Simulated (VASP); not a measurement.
Computed with rev-vdW-DF2, VASP's PBE PAW potentials (set 64) (plane waves; VASP 6.6.1).

The input files of a VASP run:

File KPOINTS:
```
kpoints
0
G
  7 7 10
```

### INCAR
```
SYSTEM = IrO2
PREC = Accurate; ENCUT = 520; LREAL = .FALSE.
LASPH = .TRUE.
EDIFF = 1E-7; NELM = 100; ALGO = Normal
LMAXMIX = 6
ISMEAR = 1; SIGMA = 0.1
GGA = MK; LUSE_VDW = .TRUE.; AGGAC = 0.0
PARAM1 = 0.1234568; PARAM2 = 0.7114; ZAB_VDW = -1.8867
IBRION = 2; NSW = 30; ISIF = 4
EDIFFG = -0.01
LWAVE = .FALSE.; LCHARG = .FALSE.
```

POSCAR:
```
IrO2
1
    4.5125019422     0.0000000000     0.0000000000
    0.0000000000     4.5125019422     0.0000000000
    0.0000000000     0.0000000000     3.1885549505
Ir O
2 4
Direct
  0.0000000000   0.0000000000   0.0000000000
  0.5000000000   0.5000000000   0.5000000000
  0.3087107966   0.3087107966   0.0000000000
  0.8087107966   0.1912892034   0.5000000000
  0.1912892034   0.8087107966   0.5000000000
  0.6912892034   0.6912892034   0.0000000000
```

POTCAR, in this order: Ir O (PBE.64 set). Program: vasp_std.

What VASP printed:

### OSZICAR
```
       N       E                     dE             d eps       ncg     rms          rms(c)
DAV:   1     0.485090372473E+03    0.48509E+03   -0.21528E+04  3000   0.167E+03
DAV:   2     0.204867391076E+02   -0.46460E+03   -0.45535E+03  3056   0.476E+02
DAV:   3    -0.386135515319E+02   -0.59100E+02   -0.57620E+02  4415   0.163E+02
DAV:   4    -0.409351624094E+02   -0.23216E+01   -0.23030E+01  3750   0.316E+01
DAV:   5    -0.409991693369E+02   -0.64007E-01   -0.63967E-01  4050   0.554E+00    0.482E+01
DAV:   6    -0.337962630225E+02    0.72029E+01   -0.53810E+01  4520   0.642E+01    0.226E+01
DAV:   7    -0.330112993769E+02    0.78496E+00   -0.68667E+00  4560   0.310E+01    0.146E+01
DAV:   8    -0.328903243198E+02    0.12098E+00   -0.68151E-01  4730   0.914E+00    0.106E+00
DAV:   9    -0.328865459434E+02    0.37784E-02   -0.31417E-02  3685   0.136E+00    0.533E-01
DAV:  10    -0.328843043906E+02    0.22416E-02   -0.77649E-03  4248   0.105E+00    0.142E-01
DAV:  11    -0.328841797841E+02    0.12461E-03   -0.12338E-03  3632   0.247E-01    0.498E-02
DAV:  12    -0.328841808563E+02   -0.10722E-05   -0.60343E-05  4269   0.107E-01    0.297E-02
DAV:  13    -0.328841805891E+02    0.26717E-06   -0.13503E-05  3655   0.287E-02    0.336E-03
DAV:  14    -0.328841804919E+02    0.97220E-07   -0.51273E-07  3811   0.602E-03
   1 F= -.32884180E+02 E0= -.32884305E+02  d E =-.328842E+02
       N       E                     dE             d eps       ncg     rms          rms(c)
DAV:   1    -0.328841099111E+02    0.70678E-04   -0.43651E-02  3034   0.161E+00    0.100E-01
DAV:   2    -0.328841969257E+02   -0.87015E-04   -0.14311E-03  4035   0.332E-01    0.697E-02
DAV:   3    -0.328841729287E+02    0.23997E-04   -0.26387E-05  4009   0.494E-02    0.359E-02
DAV:   4    -0.328841672732E+02    0.56555E-05   -0.23320E-05  3987   0.411E-02    0.396E-03
DAV:   5    -0.328841674946E+02   -0.22136E-06   -0.46090E-06  3299   0.169E-02    0.228E-03
DAV:   6    -0.328841674403E+02    0.54348E-07   -0.12881E-07  2026   0.342E-03
   2 F= -.32884167E+02 E0= -.32884324E+02  d E =0.130516E-04
       N       E                     dE             d eps       ncg     rms          rms(c)
DAV:   1    -0.328842052674E+02   -0.37773E-04   -0.12378E-02  3028   0.858E-01    0.534E-02
DAV:   2    -0.328842294626E+02   -0.24195E-04   -0.40425E-04  4011   0.176E-01    0.371E-02
DAV:   3    -0.328842225792E+02    0.68834E-05   -0.74529E-06  3987   0.262E-02    0.191E-02
DAV:   4    -0.328842209395E+02    0.16397E-05   -0.65978E-06  3943   0.218E-02    0.204E-03
DAV:   5    -0.328842210179E+02   -0.78458E-07   -0.12985E-06  3138   0.895E-03    0.120E-03
DAV:   6    -0.328842210026E+02    0.15304E-07   -0.35984E-08  1727   0.180E-03
   3 F= -.32884221E+02 E0= -.32884360E+02  d E =-.405107E-04
```

**OUTCAR**
```
------------------------ aborting loop because EDIFF is reached ----------------------------------------
  FORCE on cell =-STRESS in cart. coord.  units (eV):
  Direction    XX          YY          ZZ          XY          YZ          ZX
  --------------------------------------------------------------------------------------
  Total        0.0341578      0.0341578      0.0579529      0.0000000      0.0000000      0.0000000
  in kB        0.8428928      0.8428928      1.4300682      0.0000000      0.0000000      0.0000000
  external PRESSURE =       1.0386179 kB  Pullay stress =       0.0000000 kB
  volume of cell :       64.93
      direct lattice vectors                 reciprocal lattice vectors
     4.513013760  0.000000000  0.000000000     0.221581421  0.000000000  0.000000000
    -0.000000000  4.513013760  0.000000000     0.000000000  0.221581421  0.000000000
     0.000000000  0.000000000  3.187831768     0.000000000  0.000000000  0.313692840
  FREE ENERGIE OF THE ION-ELECTRON SYSTEM (eV)
  ---------------------------------------------------
  free  energy   TOTEN  =       -32.8842210026 eV

  energy  without entropy=      -32.8846385482  energy(sigma->0) =      -32.88436018

 reached required accuracy - stopping structural energy minimisation
```
(Selected blocks of OUTCAR.)

**CONTCAR**
```
IrO2
   1.00000000000000
     4.5130137597356024    0.0000000000000000    0.0000000000000000
    -0.0000000000000000    4.5130137597356024    0.0000000000000000
     0.0000000000000000    0.0000000000000000    3.1878317682168595
  Ir              O
     2     4
Direct
     0.0000000000000000    0.0000000000000000    0.0000000000000000
     0.5000000000000000    0.5000000000000000    0.5000000000000000
     0.3088022430188191    0.3088022430188191    0.0000000000000000
     0.8088022430188191    0.1911977569811809    0.5000000000000000
     0.1911977569811809    0.8088022430188191    0.5000000000000000
     0.6911977569811809    0.6911977569811809    0.0000000000000000
```

The compound is IrO2 in the rutile structure. This run relaxes it. Symmetry was kept, so distortions that lower it aren't found.
